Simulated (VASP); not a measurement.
Energy against volume of MnAs (NiAs type). The numbers are results of PBE GGA with D3 dispersion (Becke-Johnson damping), VASP's PBE PAW potentials (set 64) (plane waves; VASP), not measurements. Run with 520 eV cut-off, 10×10×6 Γ-centred mesh, first-order Methfessel-Paxton smearing of 0.10 eV, potentials Mn_pv As.

Shape and ions are relaxed at each volume.

```csv
V (Å³/atom),E (eV/atom)
14.330,-7.46156
14.788,-7.47267
15.245,-7.47509
15.702,-7.46939
```

Fit these four points and predict the energy of the run at 16.160 Å³/atom.

A cubic in V^(−2/3), the third-order Birch-Murnaghan form, passes through the four points with V0 = 15.15 Å³/atom and B0 = 96 GPa, and gives -7.4561 eV/atom there. The run gave -7.4574 eV/atom, -1.3 meV/atom from the fit; all five points give B0 = 92 GPa.

The compound is MnAs in the NiAs type structure. It was relaxed first, which changed the volume by -11 %.
